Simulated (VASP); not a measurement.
# Mg2TeS (P4/mmm) in VASP: further runs

Runs on Mg2TeS. Level: PBE. Tasks: single point.

Everything below comes from runs of VASP 6.6.1. Logs are shortened: lines on timing, memory, paths and dates and some standing lists are left out, and cuts for length are marked.

## Step 1: The cell of the first run

It takes space group P4/mmm (No. 123, tetragonal). Conventional cell: a = 4.086 Å, b = 4.086 Å, c = 5.728 Å, α = 90.00°, β = 90.00°, γ = 90.00°. Within 3.8 Å of S (site symmetry 4/mmm) lie 6 Mg at 2.86 to 2.89 Å. Within 3.8 Å of Mg (site symmetry 4/mmm) lie 2 S at 2.86 Å and 4 Te at 2.89 Å. Within 3.8 Å of Mg (site symmetry 4/mmm) lie 2 Te at 2.86 Å and 4 S at 2.89 Å. Within 3.8 Å of Te (site symmetry 4/mmm) lie 6 Mg at 2.86 to 2.89 Å.

## Step 2: Single point, PBE (23.91 Å³/atom)

File INCAR:

```
ALGO = Normal
EDIFF = 1E-6
ENCUT = 600
GGA = PE
GGA_COMPAT = False
ISIF = 2
ISMEAR = 0
LASPH = True
LCHARG = False
LREAL = False
LWAVE = False
NBANDS = 16
NELM = 120
PREC = Accurate
SIGMA = 0.01
```

File KPOINTS:

```
k-points
0
Gamma
  6 6 4
```

File POSCAR:

```
Mg2TeS
1.0
    4.0862127918      0.0000000000      0.0000000000
    0.0000000000      4.0862127918      0.0000000000
    0.0000000000      0.0000000000      5.7280910021
S Mg Te
1 2 1
Direct
    0.0000000000      0.0000000000      0.0000000000
    0.0000000000      0.0000000000      0.5000000000
    0.5000000000      0.5000000000      0.0000000000
    0.5000000000      0.5000000000      0.5000000000
```

Potentials or basis: VASP PAW PBE potentials, release 64 (S, Mg, Te).

The run is started by

```sh
$ cat potpaw_PBE.64/S/POTCAR potpaw_PBE.64/Mg/POTCAR potpaw_PBE.64/Te/POTCAR > POTCAR
$ mpirun -np 1 vasp_std > vasp.out
```

OUTCAR:

```text
EDIFF = 1E-6
   ENCUT = 600
   GGA = PE
   ISIF = 2
   ISMEAR = 0
   LASPH = True
   LREAL = False
   NELM = 120
   PREC = Accurate

 ion  position               nearest neighbor table
   1  0.000  0.000  0.000-   2 2.86   2 2.86   3 2.89   3 2.89   3 2.89   3 2.89
   2  0.000  0.000  0.500-   1 2.86   1 2.86   4 2.89   4 2.89   4 2.89   4 2.89
   3  0.500  0.500  0.000-   4 2.86   4 2.86   1 2.89   1 2.89   1 2.89   1 2.89
   4  0.500  0.500  0.500-   3 2.86   3 2.86   2 2.89   2 2.89   2 2.89   2 2.89

  LATTYP: Found a simple tetragonal cell.
 ALAT       =     4.0862127918
 C/A-ratio  =     1.4018092777

  Lattice vectors:

 A1 = (   4.0862127918,   0.0000000000,   0.0000000000)
 A2 = (   0.0000000000,   4.0862127918,   0.0000000000)
 A3 = (   0.0000000000,   0.0000000000,   5.7280910021)

Analysis of symmetry for initial positions (statically):
=====================================================================
 Subroutine PRICEL returns:
 Original cell was already a primitive cell.

 Routine SETGRP: Setting up the symmetry group for a
 simple tetragonal supercell.

 Subroutine GETGRP returns: Found 16 space group operations
 (whereof 16 operations were pure point group operations)
 out of a pool of 16 trial point group operations.

The static configuration has the point symmetry D_4h.

Analysis of symmetry for dynamics (positions and initial velocities):
=====================================================================
 Subroutine PRICEL returns:
 Original cell was already a primitive cell.

 Routine SETGRP: Setting up the symmetry group for a
 simple tetragonal supercell.

 Subroutine GETGRP returns: Found 16 space group operations
 (whereof 16 operations were pure point group operations)
 out of a pool of 16 trial point group operations.

The dynamic configuration has the point symmetry D_4h.

 Subroutine INISYM returns: Found 16 space group operations
 (whereof 16 operations are pure point group operations),
 and found     1 'primitive' translations

----------------------------------------------------------------------------------------

                                     Primitive cell

  volume of cell :      95.6427

  direct lattice vectors                    reciprocal lattice vectors
     4.086212792  0.000000000  0.000000000     0.244725385  0.000000000  0.000000000
     0.000000000  4.086212792  0.000000000     0.000000000  0.244725385  0.000000000
     0.000000000  0.000000000  5.728091002     0.000000000  0.000000000  0.174578232

  length of vectors
     4.086212792  4.086212792  5.728091002     0.244725385  0.244725385  0.174578232

  position of ions in fractional coordinates (direct lattice)
     0.000000000  0.000000000  0.000000000
     0.000000000  0.000000000  0.500000000
     0.500000000  0.500000000  0.000000000
     0.500000000  0.500000000  0.500000000

  ion indices of the primitive-cell ions
   primitive index   ion index
                 1           1
                 2           2
                 3           3
                 4           4

----------------------------------------------------------------------------------------

 KPOINTS: k-points

Automatic generation of k-mesh.
 Grid dimensions read from file:
 generate k-points for:    6    6    4

 Generating k-lattice:

  Cartesian coordinates                     Fractional coordinates (reciprocal lattice)
     0.040787564  0.000000000  0.000000000     0.166666667  0.000000000  0.000000000
     0.000000000  0.040787564  0.000000000     0.000000000  0.166666667  0.000000000
     0.000000000  0.000000000  0.043644558     0.000000000  0.000000000  0.250000000

  Length of vectors
     0.040787564  0.040787564  0.043644558

  Shift w.r.t. Gamma in fractional coordinates (k-lattice)
     0.000000000  0.000000000  0.000000000

 Subroutine IBZKPT returns following result:
 ===========================================

 Found     30 irreducible k-points:

 Following reciprocal coordinates:
            Coordinates               Weight
  0.000000  0.000000  0.000000      1.000000
  0.166667  0.000000  0.000000      4.000000
  0.333333  0.000000  0.000000      4.000000
  0.500000  0.000000  0.000000      2.000000
  0.166667  0.166667  0.000000      4.000000
  0.333333  0.166667  0.000000      8.000000
[... 16 lines left out ...]
  0.333333  0.000000  0.500000      4.000000
  0.500000  0.000000  0.500000      2.000000
 [... further k-points ...]
   k-points           NKPTS =     30   k-points in BZ     NKDIM =     30   number of bands    NBANDS=     16
   number of dos      NEDOS =    301   number of ions     NIONS =      4
   total plane-waves  NPLWV =  62208
   dimension x,y,z NGX =    36 NGY =   36 NGZ =   48
   dimension x,y,z NGXF=    72 NGYF=   72 NGZF=   96
   ions per type =               1   2   1
   NGX,Y,Z   is equivalent  to a cutoff of  14.65, 14.65, 13.93 a.u.
   NGXF,Y,Z  is equivalent  to a cutoff of  29.29, 29.29, 27.86 a.u.
 SYSTEM =  unknown system
   PREC   = accura    normal or accurate (medium, high low for compatibility)
   ISTART =      0    job   : 0-new  1-cont  2-samecut
   ICHARG =      2    charge: 1-file 2-atom 10-const
   ISPIN  =      1    spin polarized calculation?
   LNONCOLLINEAR =      F non collinear calculations
   LSORBIT =      F    spin-orbit coupling
   LASPH  =      T    aspherical Exc in radial PAW
   ENCUT  =  600.0 eV  44.10 Ry    6.64 a.u.   8.16  8.16 11.44*2*pi/ulx,y,z
   NELM   =    120;   NELMIN=  2; NELMDL= -5     # of ELM steps
   EDIFF  = 0.1E-05   stopping-criterion for ELM
   LREAL  =      F    real-space projection
   EDIFFG = 0.1E-04   stopping-criterion for IOM
   NSW    =      0    number of steps for IOM
   IBRION =     -1    ionic relax: 0-MD 1-quasi-New 2-CG
   NFREE  =      0    steps in history (QN), initial steepest desc. (CG)
   ISIF   =      2    stress and relaxation
   ISYM   =      2    0-nonsym 1-usesym 2-fastsym
   POTIM  = 0.5000    time-step for ionic-motion
   TEBEG  =    0.0;   TEEND  =   0.0 temperature during run
   PSTRESS=    0.0 pullay stress
   NELECT =      16.0000    total number of electrons
   NUPDOWN=      -1.0000    fix difference up-down
   EMIN   =  10.00;   EMAX   =-10.00  energy-range for DOS
   EFERMI =   0.00;   METHOD = LEGACY
   ISMEAR =     0;   SIGMA  =   0.01  broadening in eV -4-tet -1-fermi 0-gaus
   EFERMI_NEDOS =   21; number of points for ismear=-14 and -15
   IALGO  =     38    algorithm
   IMIX   =      4    mixing-type and parameters
     AMIX     =   0.40;   BMIX     =  1.00
     AMIX_MAG =   1.60;   BMIX_MAG =  1.00
  volume/ion in A,a.u.               =      23.91       161.36
  Fermi-wavevector in a.u.,A,eV,Ry     =   0.902051  1.704628 11.070995  0.813695
  Thomas-Fermi vector in A             =   2.025207
   LORBIT       =      0    0 simple, 1 ext, 2 COOP (PROOUT), +10 PAW based schemes
   GGA     = PE    functional components
   LHFCALC =     F    Hartree Fock is set to
   AEXX    =    0.0000 exact exchange contribution
   IVDW    =     0    specifies the selected vdW correction
   LEPSILON=     F    determine dielectric tensor
   LRPA    =     F    only Hartree local field effects (RPA)
 non-spin polarized calculation
 Gauss-broadening in eV      SIGMA  =   0.01
  energy-cutoff  :      600.00
  volume of cell :       95.64
 maximum number of plane-waves:      3222
 NGX is ok and might be reduce to    36
   NGX = 17   NGY = 17   NGZ = 23

 number of electron      15.9999999 magnetization

 Free energy of the ion-electron system (eV)
  ---------------------------------------------------
  ext. energy  EPLUGINS =         0.00000000
  ---------------------------------------------------
  free energy    TOTEN  =       -14.14979968 eV

  energy without entropy =      -14.14979968  energy(sigma->0) =      -14.14979968

 E-fermi :   3.5323     XC(G=0):  -8.9876

 val. band max:        3.4749689742   @ k =   0.0000   0.0000   0.0000
 cond. band min:       4.3616738173   @ k =   0.5000   0.5000   0.0000
 fundamental gap:      0.8867048431
 Fermi energy:         3.5323057826

 k-point     1 :       0.0000    0.0000    0.0000
  band No.  band energies     occupation
      1      -8.1489      2.00000
      2      -6.8082      2.00000
      3      -0.2252      2.00000
      4       1.8969      2.00000
      5       1.8969      2.00000
      6       3.3869      2.00000
[... 8 lines left out ...]
     15      12.5276      0.00000
     16      12.6870      0.00000

 k-point     2 :       0.1667    0.0000    0.0000
  band No.  band energies     occupation
      1      -8.0244      2.00000
      2      -6.7838      2.00000
      3      -0.0327      2.00000
      4       1.0483      2.00000
      5       2.0409      2.00000
      6       2.3496      2.00000
[... 8 lines left out ...]
     15      10.7812      0.00000
     16      11.9579      0.00000

 k-point     3 :       0.3333    0.0000    0.0000
  band No.  band energies     occupation
      1      -7.7222      2.00000
      2      -6.7728      2.00000
      3      -0.0263      2.00000
      4       0.5233      2.00000
      5       1.0336      2.00000
      6       2.3400      2.00000
[... 8 lines left out ...]
     15      10.7605      0.00000
     16      11.3098      0.00000

 k-point     4 :       0.5000    0.0000    0.0000
  band No.  band energies     occupation
      1      -7.5198      2.00000
      2      -6.8111      2.00000
      3      -0.4248      2.00000
      4       0.5067      2.00000
      5       1.2864      2.00000
      6       1.4626      2.00000
[... 8 lines left out ...]
     15      10.1356      0.00000
     16      11.2537      0.00000

 k-point     5 :       0.1667    0.1667    0.0000
  band No.  band energies     occupation
      1      -7.9092      2.00000
      2      -6.7495      2.00000
      3       0.1543      2.00000
      4       1.1437      2.00000
      5       1.2895      2.00000
      6       1.9785      2.00000
[... 8 lines left out ...]
     15      10.8662      0.00000
     16      11.2141      0.00000

 k-point     6 :       0.3333    0.1667    0.0000
  band No.  band energies     occupation
      1      -7.6378      2.00000
      2      -6.7039      2.00000
      3       0.0950      2.00000
      4       0.6897      2.00000
      5       0.9610      2.00000
      6       1.7344      2.00000
[... 8 lines left out ...]
     15      10.8955      0.00000
     16      11.6159      0.00000
[... 267 lines left out ...]
 k-point    21 :       0.0000    0.0000    0.5000
  band No.  band energies     occupation
      1      -7.7682      2.00000
      2      -7.3160      2.00000
      3       0.6244      2.00000
      4       1.4153      2.00000
      5       2.4614      2.00000
      6       2.4614      2.00000
[... 8 lines left out ...]
     15      11.5182      0.00000
     16      11.5182      0.00000

 k-point    22 :       0.1667    0.0000    0.5000
  band No.  band energies     occupation
      1      -7.7013      2.00000
      2      -7.1920      2.00000
      3       0.2503      2.00000
      4       0.6666      2.00000
      5       2.5336      2.00000
      6       2.5342      2.00000
[... 8 lines left out ...]
     15      10.6566      0.00000
     16      10.7812      0.00000

 k-point    23 :       0.3333    0.0000    0.5000
  band No.  band energies     occupation
      1      -7.5583      2.00000
      2      -6.9091      2.00000
      3      -0.5891      2.00000
      4      -0.4426      2.00000
      5       2.6920      2.00000
      6       2.7644      2.00000
[... 8 lines left out ...]
     15      10.9986      0.00000
     16      11.2194      0.00000

 k-point    24 :       0.5000    0.0000    0.5000
  band No.  band energies     occupation
      1      -7.4815      2.00000
      2      -6.7439      2.00000
      3      -1.1404      2.00000
      4      -0.7617      2.00000
      5       2.7783      2.00000
      6       2.8788      2.00000
[... 8 lines left out ...]
     15      10.5131      0.00000
     16      10.5508      0.00000

 [... further k-points ...]

------------------------ aborting loop because EDIFF is reached ----------------------------------------

  FORCE on cell =-STRESS in cart. coord.  units (eV):
  Direction    XX          YY          ZZ          XY          YZ          ZX
  --------------------------------------------------------------------------------------
  -------------------------------------------------------------------------------------
  Total       -1.7629301     -1.7629301     -1.8244190      0.0000000      0.0000000      0.0000000
  in kB      -29.5320649    -29.5320649    -30.5621076      0.0000000      0.0000000      0.0000000
  external PRESSURE =     -29.8754125 kB  Pullay stress =       0.0000000 kB

 VOLUME and BASIS-vectors are now :
 -----------------------------------------------------------------------------
  energy-cutoff  :      600.00
  volume of cell :       95.64
      direct lattice vectors                 reciprocal lattice vectors
     4.086212792  0.000000000  0.000000000     0.244725385  0.000000000  0.000000000
     0.000000000  4.086212792  0.000000000     0.000000000  0.244725385  0.000000000
     0.000000000  0.000000000  5.728091002     0.000000000  0.000000000  0.174578232

 POSITION                                       TOTAL-FORCE (eV/Angst)
 -----------------------------------------------------------------------------------
      0.00000      0.00000      0.00000         0.000000      0.000000      0.000000
      0.00000      0.00000      2.86405         0.000000      0.000000      0.000000
      2.04311      2.04311      0.00000         0.000000      0.000000      0.000000
      2.04311      2.04311      2.86405         0.000000      0.000000      0.000000
 -----------------------------------------------------------------------------------
    total drift:                               -0.000000      0.000000      0.000000

  FREE ENERGIE OF THE ION-ELECTRON SYSTEM (eV)
  ---------------------------------------------------
  free  energy   TOTEN  =       -14.1497996774 eV

  energy  without entropy=      -14.1497996774  energy(sigma->0) =      -14.14979968
```

Run time: 26 s. Hardware: 1 thread of Intel Xeon 8481C, shared host; peak memory 0.27 GiB.

Results:

```yaml
Free_energy: -14.1498 eV
Pressure: -3.0 GPa
Band_gap_on_the_k_mesh: 0.89 eV (least direct gap 1.14 eV)
```

Stress tensor (GPa, compression positive):
```
-2.95  0.00  0.00
 0.00 -2.95  0.00
 0.00  0.00 -3.06
```

Caveat: spin-orbit coupling is left out, which moves the levels of the heavy elements. A k mesh can miss the band edges.

## Step 3: Single point, PBE (23.23 Å³/atom)

This run uses another cell than the first one, of 23.23 Å³/atom.

File INCAR:

```
ALGO = Normal
EDIFF = 1E-6
ENCUT = 600
GGA = PE
GGA_COMPAT = F
ISIF = 2
ISMEAR = 0
LASPH = T
LCHARG = F
LREAL = F
LWAVE = F
NBANDS = 16
NELM = 120
PREC = Accurate
SIGMA = 0.01
```

KPOINTS is that of step 2.

File POSCAR:

```
Mg2TeS
1.0
    4.0472941147      0.0000000000      0.0000000000
    0.0000000000      4.0472941147      0.0000000000
    0.0000000000      0.0000000000      5.6735344395
S Mg Te
1 2 1
Direct
    0.0000000000      0.0000000000      0.0000000000
    0.0000000000      0.0000000000      0.5000000000
    0.5000000000      0.5000000000      0.0000000000
    0.5000000000      0.5000000000      0.5000000000
```

Potentials or basis: VASP PAW PBE potentials, release 64 (S, Mg, Te).

The run is started by

```sh
$ cat potpaw_PBE.64/S/POTCAR potpaw_PBE.64/Mg/POTCAR potpaw_PBE.64/Te/POTCAR > POTCAR
$ mpirun -np 1 vasp_std > vasp.out
```

It took 61 s on 1 thread of Intel Xeon (Emerald Rapids), shared host; peak memory 0.25 GiB.

The run converged. Its results:

```yaml
Free_energy: -14.1891 eV
Pressure: -1.7 GPa
Band_gap_on_the_k_mesh: 0.92 eV (least direct gap 1.18 eV)
```

Levels at points of the mesh, in eV from the valence-band top:
| k point | band 5 | band 6 | band 7 | band 8 | band 9 | band 10 | band 11 | band 12 |
| --- | --- | --- | --- | --- | --- | --- | --- | --- |
| (0.00, 0.00, 0.00) | -1.65 | -0.09 | 0.00 | 0.00 | 1.18 | 2.51 | 3.71 | 6.90 |
| (0.50, 0.00, 0.00) | -2.27 | -2.12 | -0.79 | -0.28 | 3.93 | 4.43 | 5.76 | 5.85 |
| (0.50, 0.50, 0.00) | -1.66 | -1.64 | -1.57 | -1.57 | 0.92 | 1.71 | 3.83 | 3.83 |
| (0.00, 0.00, 0.50) | -1.08 | -1.08 | -0.83 | -0.83 | 3.25 | 3.77 | 4.36 | 5.35 |
| (0.50, 0.00, 0.50) | -0.75 | -0.64 | -0.40 | -0.22 | 3.10 | 4.18 | 5.17 | 5.23 |
| (0.50, 0.50, 0.50) | -2.69 | -2.69 | -2.50 | -2.38 | 3.06 | 4.76 | 6.04 | 6.28 |

Caveat: spin-orbit coupling is left out, which moves the levels of the heavy elements. A k mesh can miss the band edges.

## Step 4: Single point, PBE (21.88 Å³/atom)

This run uses another cell than the first one, of 21.88 Å³/atom.

File INCAR:

```
SYSTEM = Mg2TeS
PREC = Accurate
ENCUT = 600
EDIFF = 1E-6
ISMEAR = 0
SIGMA = 0.01
LREAL = .False.
LASPH = .True.
NELM = 120
ALGO = Normal
ISIF = 2
LWAVE = .False.
LCHARG = .False.
GGA = PE
NBANDS = 16
GGA_COMPAT = .False.
```

File KPOINTS:

```
regular mesh
0
Gamma
  6 6 4
  0 0 0
```

File POSCAR:

```
Mg2TeS
1.0
    3.9671285060      0.0000000000      0.0000000000
    0.0000000000      3.9671285060      0.0000000000
    0.0000000000      0.0000000000      5.5611575455
S Mg Te
1 2 1
Direct
    0.0000000000      0.0000000000      0.0000000000
    0.0000000000      0.0000000000      0.5000000000
    0.5000000000      0.5000000000      0.0000000000
    0.5000000000      0.5000000000      0.5000000000
```

The run is started by

```sh
$ cat potpaw_PBE.64/S/POTCAR potpaw_PBE.64/Mg/POTCAR potpaw_PBE.64/Te/POTCAR > POTCAR
$ mpirun -np 1 vasp_std > vasp.out
```

Wall time 49 s (1 thread of Intel Xeon 8481C, shared host); peak memory 0.25 GiB.

The run converged. Its results:

```
Free energy            : -14.1906 eV
Pressure               : 1.7 GPa
Band gap on the k mesh : 0.98 eV (least direct gap 1.25 eV)
```

Levels at points of the mesh, in eV from the valence-band top:
```
           k point  band 5  band 6  band 7  band 8  band 9  band 10  band 11  band 12
(0.00, 0.00, 0.00)   -1.81   -0.11    0.00    0.00    1.25     2.91     3.54     6.86
(0.50, 0.00, 0.00)   -2.45   -2.35   -0.92   -0.30    4.03     4.46     6.00     6.14
(0.50, 0.50, 0.00)   -1.85   -1.75   -1.73   -1.73    0.98     1.81     3.66     3.66
(0.00, 0.00, 0.50)   -1.22   -1.22   -0.88   -0.88    3.44     3.90     4.24     5.20
(0.50, 0.00, 0.50)   -0.88   -0.74   -0.46   -0.23    3.12     4.29     5.24     5.32
(0.50, 0.50, 0.50)   -2.97   -2.97   -2.66   -2.58    3.23     5.00     6.17     6.37
```

Caveat: spin-orbit coupling is left out, which moves the levels of the heavy elements. A k mesh can miss the band edges.

(Continued in part 2 of 2.)
